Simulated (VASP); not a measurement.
Level of theory: AM05 GGA, VASP's PBE PAW potentials (set 64) (plane waves; VASP 6.6.1).

Input for VASP

POSCAR:
```
TlCl
3.7809480
  1.0000001157   0.0000000000   0.0000000000
  0.0000000000   1.0000001157   0.0000000000
  0.0000000000   0.0000000000   1.0000001157
Tl Cl
1 1
Direct
  0.0000000000   0.0000000000   0.0000000000
  0.5000000000   0.5000000000   0.5000000000
```

File KPOINTS:
```
Automatic mesh
0
G
  7 7 7
```

INCAR:
```
# general
SYSTEM  = TlCl
PREC    = Accurate
ENCUT   = 520   # plane-wave cut-off (eV)
LREAL   = .False.   # projection in real space or not
LASPH   = .True.

# electronic loop
EDIFF   = 1E-7   # SCF stop (eV)
NELM    = 100
ALGO    = Normal
LMAXMIX = 4   # l cut-off of mixed one-centre charges

# smearing
ISMEAR  = 0   # Gaussian
SIGMA   = 0.05

# functional
GGA     = AM   # AM05

# ions
ISIF    = 2

# output
LWAVE   = .False.
LCHARG  = .False.
```

POTCAR, in this order: Tl_d Cl (PBE.64 set). Program: vasp_std.

Output

**OUTCAR**
```
 ion  position               nearest neighbor table
   1  0.000  0.000  0.000-   2 3.27   2 3.27   2 3.27   2 3.27   2 3.27   2 3.27   2 3.27   2 3.27
  LATTYP: Found a simple cubic cell.
 ALAT       =     3.7809484376
 Subroutine PRICEL returns:
 Original cell was already a primitive cell.
 Subroutine GETGRP returns: Found 48 space group operations
The static configuration has the point symmetry O_h .
The dynamic configuration has the point symmetry O_h .
 Subroutine INISYM returns: Found 48 space group operations
 Subroutine IBZKPT returns following result:
 Found     20 irreducible k-points:

 Following reciprocal coordinates:
            Coordinates               Weight
  0.000000  0.000000  0.000000      1.000000
  0.142857  0.000000  0.000000      6.000000
  0.285714  0.000000  0.000000      6.000000
  0.428571  0.000000  0.000000      6.000000
  0.142857  0.142857  0.000000     12.000000
  0.285714  0.142857  0.000000     24.000000
  0.428571  0.142857  0.000000     24.000000
  0.285714  0.285714  0.000000     12.000000
  0.428571  0.285714  0.000000     24.000000
  0.428571  0.428571  0.000000     12.000000
...
```

### OSZICAR
```
       N       E                     dE             d eps       ncg     rms          rms(c)
DAV:   1     0.996851510498E+02    0.99685E+02   -0.10313E+04   584   0.127E+03
DAV:   2    -0.227128027142E+01   -0.10196E+03   -0.98051E+02   698   0.258E+02
DAV:   3    -0.626055028884E+01   -0.39893E+01   -0.39825E+01   620   0.466E+01
DAV:   4    -0.629030011657E+01   -0.29750E-01   -0.29748E-01   662   0.480E+00
DAV:   5    -0.629069314511E+01   -0.39303E-03   -0.39303E-03   656   0.533E-01    0.351E+00
DAV:   6    -0.599498239847E+01    0.29571E+00   -0.60415E-01   632   0.472E+00    0.215E+00
DAV:   7    -0.597493915031E+01    0.20043E-01   -0.11739E-01   608   0.188E+00    0.122E+00
DAV:   8    -0.597413124740E+01    0.80790E-03   -0.17030E-02   620   0.108E+00    0.196E-01
DAV:   9    -0.597388401991E+01    0.24723E-03   -0.14460E-03   668   0.243E-01    0.831E-02
DAV:  10    -0.597402357889E+01   -0.13956E-03   -0.34006E-04   584   0.119E-01    0.261E-02
DAV:  11    -0.597401825849E+01    0.53204E-05   -0.19013E-05   680   0.350E-02    0.117E-02
DAV:  12    -0.597401846341E+01   -0.20492E-06   -0.33612E-06   584   0.152E-02    0.303E-03
DAV:  13    -0.597401857483E+01   -0.11142E-06   -0.21421E-07   566   0.337E-03    0.125E-03
DAV:  14    -0.597401853691E+01    0.37921E-07   -0.40349E-08   340   0.172E-03
   1 F= -.59740185E+01 E0= -.59740185E+01  d E =-.112125E-10
```

File OUTCAR:
```
------------------------ aborting loop because EDIFF is reached ----------------------------------------
  FORCE on cell =-STRESS in cart. coord.  units (eV):
  Direction    XX          YY          ZZ          XY          YZ          ZX
  --------------------------------------------------------------------------------------
  Total        0.2650576      0.2650576      0.2650576      0.0000000      0.0000000     -0.0000000
  in kB        7.8568534      7.8568534      7.8568534      0.0000000      0.0000000     -0.0000000
  external PRESSURE =       7.8568534 kB  Pullay stress =       0.0000000 kB
  volume of cell :       54.05
      direct lattice vectors                 reciprocal lattice vectors
     3.780948438  0.000000000  0.000000000     0.264483903  0.000000000  0.000000000
     0.000000000  3.780948438  0.000000000     0.000000000  0.264483903  0.000000000
     0.000000000  0.000000000  3.780948438     0.000000000  0.000000000  0.264483903
  FREE ENERGIE OF THE ION-ELECTRON SYSTEM (eV)
  ---------------------------------------------------
  free  energy   TOTEN  =        -5.9740185369 eV

  energy  without entropy=       -5.9740185369  energy(sigma->0) =       -5.97401854
```
(Selected blocks of OUTCAR.)

The compound is TlCl in the CsCl type structure. This cell is one point of a volume scan, at 0.97 of the reference volume.
